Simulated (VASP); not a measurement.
# LuBi (P1) in VASP: single point with PBE

Aim: the single point of LuBi with PBE.

Program: VASP 6.6.1. These are calculated values, not measurements. Logs are shortened: lines on timing, memory, paths and dates and some standing lists are left out, and cuts for length are marked.

## 1. The cell of the first run

The typed cell holds 16 atoms: a = 8.773 Å, b = 8.773 Å, c = 8.773 Å, α = 60.00°, β = 60.00°, γ = 60.00°.

## 2. Single point, PBE

File INCAR:

```
PREC = Accurate
ENCUT = 520
EDIFF = 1E-7
ISMEAR = -1
SIGMA = 0.02
LREAL = Auto
LASPH = T
NELM = 60
ALGO = Normal
ISIF = 2
LWAVE = F
LCHARG = F
GGA = PE
NBANDS = 174
```

File KPOINTS:

```
regular mesh
0
Gamma
  2 2 2
```

File POSCAR:

```
LuBi
1.0
    0.0000000000      6.2037834170      6.2037834170
    6.2037834170      0.0000000000      6.2037834170
    6.2037834170      6.2037834170      0.0000000000
Lu Bi
8 8
Direct
    0.0062304722      0.0004011262     -0.0070306291
   -0.0021282174      0.0081890351      0.4958417780
   -0.0060594475      0.4952046668      0.0057996061
   -0.0020221531      0.5006109645      0.5009878313
    0.5021707385      0.0018882832      0.0027376036
    0.4937405603      0.0077024771      0.4999458059
    0.5102678136      0.4918200387     -0.0057714781
    0.5008040725      0.4912735979      0.4996792750
    0.2443550811      0.2591682997      0.2535344796
    0.2424912991      0.2508234726      0.7563193594
    0.2530439724      0.7448285489      0.2493644436
    0.2584528492      0.7485561935      0.7521802723
    0.7495818579      0.2541148512      0.2453007137
    0.7509029872      0.2464720957      0.7459281198
    0.7488072500      0.7478831365      0.2528223335
    0.7498496784      0.7505895495      0.7510892445
```

Potentials or basis: VASP PAW PBE potentials, release 64 (Lu, Bi_d).

On the command line:

```
$ cat potpaw_PBE.64/Lu/POTCAR potpaw_PBE.64/Bi_d/POTCAR > POTCAR
$ mpirun -np 1 vasp_std > vasp.out
```

OUTCAR:

```text
PREC = Accurate
   ENCUT = 520
   EDIFF = 1E-7
   ISMEAR = -1
   LREAL = Auto
   LASPH = T
   NELM = 60
   ISIF = 2
   GGA = PE

 ion  position               nearest neighbor table
   1  0.006  0.000  0.993-  10 3.02  12 3.06  14 3.12  11 3.12  13 3.14  15 3.16
   2  0.998  0.008  0.496-  14 3.03   9 3.09  13 3.09  16 3.14  11 3.16  12 3.21
   3  0.994  0.495  0.006-  13 3.01  10 3.06   9 3.09  16 3.10  15 3.10  12 3.21
   4  0.998  0.501  0.501-   9 3.03  15 3.09  11 3.10  10 3.10  16 3.10  14 3.11
   5  0.502  0.002  0.003-  14 3.06  15 3.08  16 3.12  10 3.14  11 3.14   9 3.15
   6  0.494  0.008  0.500-  12 3.07   9 3.08  10 3.10  13 3.12  15 3.15  16 3.15
[... 8 lines left out ...]
  15  0.749  0.748  0.253-   5 3.08   4 3.09   3 3.10   8 3.13   6 3.15   1 3.16
  16  0.750  0.751  0.751-   7 3.09   3 3.10   4 3.10   5 3.12   2 3.14   6 3.15

  LATTYP: Found a face centered cubic cell.
 ALAT       =    12.4075668340

  Lattice vectors:

 A1 = (   0.0000000000,   6.2037834170,   6.2037834170)
 A2 = (   6.2037834170,   0.0000000000,   6.2037834170)
 A3 = (   6.2037834170,   6.2037834170,   0.0000000000)

Analysis of symmetry for initial positions (statically):
=====================================================================
 Subroutine PRICEL returns:
 Original cell was already a primitive cell.

 Routine SETGRP: Setting up the symmetry group for a
 face centered cubic supercell.

 Subroutine GETGRP returns: Found  1 space group operations
 (whereof  1 operations were pure point group operations)
 out of a pool of 48 trial point group operations.

The static configuration has the point symmetry C_1 .

Analysis of symmetry for dynamics (positions and initial velocities):
=====================================================================
 Subroutine PRICEL returns:
 Original cell was already a primitive cell.

 Routine SETGRP: Setting up the symmetry group for a
 face centered cubic supercell.

 Subroutine GETGRP returns: Found  1 space group operations
 (whereof  1 operations were pure point group operations)
 out of a pool of 48 trial point group operations.

The dynamic configuration has the point symmetry C_1 .

 Subroutine INISYM returns: Found  1 space group operations
 (whereof  1 operations are pure point group operations),
 and found     1 'primitive' translations

----------------------------------------------------------------------------------------

                                     Primitive cell

  volume of cell :     477.5291

  direct lattice vectors                    reciprocal lattice vectors
     0.000000000  6.203783417  6.203783417    -0.080595979  0.080595979  0.080595979
     6.203783417  0.000000000  6.203783417     0.080595979 -0.080595979  0.080595979
     6.203783417  6.203783417  0.000000000     0.080595979  0.080595979 -0.080595979

  length of vectors
     8.773474646  8.773474646  8.773474646     0.139596331  0.139596331  0.139596331

  position of ions in fractional coordinates (direct lattice)
     0.006230472  0.000401126  0.992969371
     0.997871783  0.008189035  0.495841778
     0.993940552  0.495204667  0.005799606
     0.997977847  0.500610964  0.500987831
     0.502170738  0.001888283  0.002737604
     0.493740560  0.007702477  0.499945806
[... 8 lines left out ...]
     0.748807250  0.747883137  0.252822333
     0.749849678  0.750589549  0.751089245

  ion indices of the primitive-cell ions
   primitive index   ion index
                 1           1
                 2           2
                 3           3
                 4           4
                 5           5
                 6           6
[... 8 lines left out ...]
                15          15
                16          16

----------------------------------------------------------------------------------------

 KPOINTS: regular mesh

Automatic generation of k-mesh.
 Grid dimensions read from file:
 generate k-points for:    2    2    2

 Generating k-lattice:

  Cartesian coordinates                     Fractional coordinates (reciprocal lattice)
    -0.040297990  0.040297990  0.040297990     0.500000000  0.000000000  0.000000000
     0.040297990 -0.040297990  0.040297990     0.000000000  0.500000000  0.000000000
     0.040297990  0.040297990 -0.040297990     0.000000000  0.000000000  0.500000000

  Length of vectors
     0.069798166  0.069798166  0.069798166

  Shift w.r.t. Gamma in fractional coordinates (k-lattice)
     0.000000000  0.000000000  0.000000000

 Subroutine IBZKPT returns following result:
 ===========================================

 Found      8 irreducible k-points:

 Following reciprocal coordinates:
            Coordinates               Weight
  0.000000  0.000000  0.000000      1.000000
  0.500000  0.000000  0.000000      1.000000
  0.000000  0.500000  0.000000      1.000000
  0.000000  0.000000  0.500000      1.000000
  0.500000  0.500000  0.500000      1.000000
  0.500000  0.500000  0.000000      1.000000
  0.000000  0.500000  0.500000      1.000000
  0.500000  0.000000  0.500000      1.000000
   k-points           NKPTS =      8   k-points in BZ     NKDIM =      8   number of bands    NBANDS=    174
   number of dos      NEDOS =    301   number of ions     NIONS =     16
   total plane-waves  NPLWV = 343000
   dimension x,y,z NGX =    70 NGY =   70 NGZ =   70
   dimension x,y,z NGXF=   140 NGYF=  140 NGZF=  140
   ions per type =               8   8
   NGX,Y,Z   is equivalent  to a cutoff of  13.26, 13.26, 13.26 a.u.
   NGXF,Y,Z  is equivalent  to a cutoff of  26.53, 26.53, 26.53 a.u.
 SYSTEM =  unknown system
   PREC   = accura    normal or accurate (medium, high low for compatibility)
   ISTART =      0    job   : 0-new  1-cont  2-samecut
   ICHARG =      2    charge: 1-file 2-atom 10-const
   ISPIN  =      1    spin polarized calculation?
   LNONCOLLINEAR =      F non collinear calculations
   LSORBIT =      F    spin-orbit coupling
   LASPH  =      T    aspherical Exc in radial PAW
   ENCUT  =  520.0 eV  38.22 Ry    6.18 a.u.  16.31 16.31 16.31*2*pi/ulx,y,z
   NELM   =     60;   NELMIN=  2; NELMDL= -5     # of ELM steps
   EDIFF  = 0.1E-06   stopping-criterion for ELM
   LREAL  =      T    real-space projection
   EDIFFG = 0.1E-05   stopping-criterion for IOM
   NSW    =      0    number of steps for IOM
   IBRION =     -1    ionic relax: 0-MD 1-quasi-New 2-CG
   NFREE  =      0    steps in history (QN), initial steepest desc. (CG)
   ISIF   =      2    stress and relaxation
   ISYM   =      2    0-nonsym 1-usesym 2-fastsym
   POTIM  = 0.5000    time-step for ionic-motion
   TEBEG  =    0.0;   TEEND  =   0.0 temperature during run
   PSTRESS=    0.0 pullay stress
   NELECT =     320.0000    total number of electrons
   NUPDOWN=      -1.0000    fix difference up-down
   EMIN   =  10.00;   EMAX   =-10.00  energy-range for DOS
   EFERMI =   0.00;   METHOD = LEGACY
   ISMEAR =    -1;   SIGMA  =   0.02  broadening in eV -4-tet -1-fermi 0-gaus
   EFERMI_NEDOS =   21; number of points for ismear=-14 and -15
   IALGO  =     38    algorithm
   IMIX   =      4    mixing-type and parameters
     AMIX     =   0.40;   BMIX     =  1.00
     AMIX_MAG =   1.60;   BMIX_MAG =  1.00
  volume/ion in A,a.u.               =      29.85       201.41
  Fermi-wavevector in a.u.,A,eV,Ry     =   1.432600  2.707221 27.923808  2.052342
  Thomas-Fermi vector in A             =   2.552210
   LORBIT       =      0    0 simple, 1 ext, 2 COOP (PROOUT), +10 PAW based schemes
   GGA     = PE    functional components
[... 5 lines left out ...]
 non-spin polarized calculation
  energy-cutoff  :      520.00
  volume of cell :      477.53
 maximum number of plane-waves:     12939
 NGX is ok and might be reduce to    70
   NGX = 33   NGY = 33   NGZ = 33

 number of electron     320.0000002 magnetization

 Free energy of the ion-electron system (eV)
  ---------------------------------------------------
  ext. energy  EPLUGINS =         0.00000000
  ---------------------------------------------------
  free energy    TOTEN  =       -78.12885363 eV

  energy without entropy =      -78.12885350  energy(sigma->0) =      -78.12885357

 E-fermi :   5.0950     XC(G=0): -10.3756

 val. band max:        4.8042926379   @ k =   0.0000   0.0000   0.0000
 cond. band min:       5.3945212193   @ k =   0.5000   0.5000   0.0000
 fundamental gap:      0.5902285814
 Fermi energy:         5.0950312500

 k-point     1 :       0.0000    0.0000    0.0000
  band No.  band energies     occupation
      1     -51.7898      2.00000
      2     -51.7822      2.00000
      3     -51.7641      2.00000
      4     -51.7514      2.00000
      5     -51.7477      2.00000
      6     -51.7327      2.00000
[... 164 lines left out ...]
    171       7.1412      0.00000
    172       7.1680      0.00000

 k-point     2 :       0.5000    0.0000    0.0000
  band No.  band energies     occupation
      1     -51.7898      2.00000
      2     -51.7822      2.00000
      3     -51.7641      2.00000
      4     -51.7514      2.00000
      5     -51.7477      2.00000
      6     -51.7327      2.00000
[... 164 lines left out ...]
    171       7.0931      0.00000
    172       7.1152      0.00000

 k-point     3 :       0.0000    0.5000    0.0000
  band No.  band energies     occupation
      1     -51.7898      2.00000
      2     -51.7822      2.00000
      3     -51.7641      2.00000
      4     -51.7514      2.00000
      5     -51.7477      2.00000
      6     -51.7327      2.00000
[... 164 lines left out ...]
    171       7.1470      0.00000
    172       7.1713      0.00000

 k-point     4 :       0.0000    0.0000    0.5000
  band No.  band energies     occupation
      1     -51.7898      2.00000
      2     -51.7822      2.00000
      3     -51.7641      2.00000
      4     -51.7514      2.00000
      5     -51.7477      2.00000
      6     -51.7327      2.00000
[... 164 lines left out ...]
    171       7.0998      0.00000
    172       7.1039      0.00000

 k-point     5 :       0.5000    0.5000    0.5000
  band No.  band energies     occupation
      1     -51.7898      2.00000
      2     -51.7822      2.00000
      3     -51.7641      2.00000
      4     -51.7514      2.00000
      5     -51.7477      2.00000
      6     -51.7327      2.00000
[... 164 lines left out ...]
    171       7.0915      0.00000
    172       7.1060      0.00000

 k-point     6 :       0.5000    0.5000    0.0000
  band No.  band energies     occupation
      1     -51.7898      2.00000
      2     -51.7822      2.00000
      3     -51.7641      2.00000
      4     -51.7514      2.00000
      5     -51.7477      2.00000
      6     -51.7327      2.00000
[... 164 lines left out ...]
    171       7.5358      0.00000
    172       7.5489      0.00000

 k-point     7 :       0.0000    0.5000    0.5000
  band No.  band energies     occupation
      1     -51.7898      2.00000
      2     -51.7822      2.00000
      3     -51.7641      2.00000
      4     -51.7514      2.00000
      5     -51.7477      2.00000
      6     -51.7327      2.00000
[... 164 lines left out ...]
    171       7.5315      0.00000
    172       7.5423      0.00000

 k-point     8 :       0.5000    0.0000    0.5000
  band No.  band energies     occupation
      1     -51.7898      2.00000
      2     -51.7822      2.00000
      3     -51.7641      2.00000
      4     -51.7514      2.00000
      5     -51.7477      2.00000
      6     -51.7327      2.00000
[... 164 lines left out ...]
    171       7.5183      0.00000
    172       7.5586      0.00000
 [bands above 172 left out]

------------------------ aborting loop because EDIFF is reached ----------------------------------------

  FORCE on cell =-STRESS in cart. coord.  units (eV):
  Direction    XX          YY          ZZ          XY          YZ          ZX
  --------------------------------------------------------------------------------------
  -------------------------------------------------------------------------------------
  Total        3.1839496      2.9971493      3.2293409      0.0316440     -0.0237470     -0.0527271
  in kB       10.6825980     10.0558570     10.8348922      0.1061702     -0.0796746     -0.1769070
  external PRESSURE =      10.5244490 kB  Pullay stress =       0.0000000 kB

 VOLUME and BASIS-vectors are now :
 -----------------------------------------------------------------------------
  energy-cutoff  :      520.00
  volume of cell :      477.53
      direct lattice vectors                 reciprocal lattice vectors
     0.000000000  6.203783417  6.203783417    -0.080595979  0.080595979  0.080595979
     6.203783417  0.000000000  6.203783417     0.080595979 -0.080595979  0.080595979
     6.203783417  6.203783417  0.000000000     0.080595979  0.080595979 -0.080595979

 POSITION                                       TOTAL-FORCE (eV/Angst)
 -----------------------------------------------------------------------------------
      6.16266      6.19882      0.04114         0.084087      0.133272     -0.392912
      3.12690      9.26668      6.24138        -0.394438      0.301696     -0.188218
      3.10812      6.20217      9.23833         0.128094     -0.053435      0.527646
      6.21370      9.29926      9.29692         0.245628     -0.037146      0.117318
      0.02870      3.13234      3.12707         0.010156     -0.030115     -0.262079
      3.14934      6.16462      3.11084        -0.183905      0.205491     -0.011602
[... 8 lines left out ...]
      6.20816      6.21389      9.28514         0.122744     -0.054097      0.108129
      9.31609      9.31150      9.30840         0.028065     -0.116714      0.148757
 -----------------------------------------------------------------------------------
    total drift:                               -0.009849     -0.024785      0.010607

  FREE ENERGIE OF THE ION-ELECTRON SYSTEM (eV)
  ---------------------------------------------------
  free  energy   TOTEN  =       -78.1288536346 eV

  energy  without entropy=      -78.1288534969  energy(sigma->0) =      -78.12885357
```

It took 29 min on 1 thread of Intel Xeon 6975P-C (Granite Rapids), shared host; peak memory 0.93 GiB.

What came out:

```
Free energy            : -78.1289 eV
Pressure               : 1.1 GPa
Largest force          : 0.546 eV/Å
Band gap on the k mesh : 0.59 eV
```

Forces in eV/Å, atoms in the order of the input:
```
Lu   0.084  0.133 -0.393
Lu  -0.394  0.302 -0.188
Lu   0.128 -0.053  0.528
Lu   0.246 -0.037  0.117
Lu   0.010 -0.030 -0.262
Lu  -0.184  0.205 -0.012
Lu   0.286 -0.175  0.020
Lu   0.392 -0.136  0.128
Bi  -0.449 -0.001 -0.012
Bi  -0.133  0.107  0.277
Bi   0.145 -0.088  0.097
Bi  -0.226 -0.393 -0.301
Bi  -0.202  0.227 -0.310
Bi   0.146  0.111  0.054
Bi   0.123 -0.054  0.108
Bi   0.028 -0.117  0.149
```

Levels at points of the mesh, in eV from the valence-band top:
| k point | band 156 | band 157 | band 158 | band 159 | band 160 | band 161 | band 162 | band 163 | band 164 | band 165 |
| --- | --- | --- | --- | --- | --- | --- | --- | --- | --- | --- |
| (0.00, 0.00, 0.00) | -0.56 | -0.56 | -0.03 | -0.01 | 0.00 | 1.23 | 1.24 | 1.25 | 1.55 | 1.55 |
| (0.50, 0.00, 0.00) | -1.01 | -0.65 | -0.64 | -0.59 | -0.56 | 1.34 | 1.37 | 1.41 | 1.44 | 1.45 |
| (0.00, 0.50, 0.00) | -0.94 | -0.75 | -0.74 | -0.50 | -0.49 | 1.29 | 1.32 | 1.32 | 1.52 | 1.54 |
| (0.00, 0.00, 0.50) | -1.03 | -0.63 | -0.61 | -0.60 | -0.58 | 1.34 | 1.40 | 1.41 | 1.43 | 1.44 |
| (0.50, 0.50, 0.50) | -1.04 | -0.65 | -0.62 | -0.59 | -0.57 | 1.38 | 1.38 | 1.40 | 1.41 | 1.46 |
| (0.50, 0.50, 0.00) | -1.25 | -0.28 | -0.26 | -0.24 | -0.23 | 0.59 | 0.63 | 2.48 | 2.50 | 2.54 |
| (0.00, 0.50, 0.50) | -1.25 | -0.29 | -0.28 | -0.23 | -0.22 | 0.60 | 0.63 | 2.48 | 2.53 | 2.54 |
| (0.50, 0.00, 0.50) | -1.26 | -0.27 | -0.27 | -0.24 | -0.23 | 0.60 | 0.62 | 2.49 | 2.55 | 2.56 |

Caveat: the k points lie up to 0.44 Å⁻¹ apart; spin-orbit coupling is left out, which moves the levels of the heavy elements.
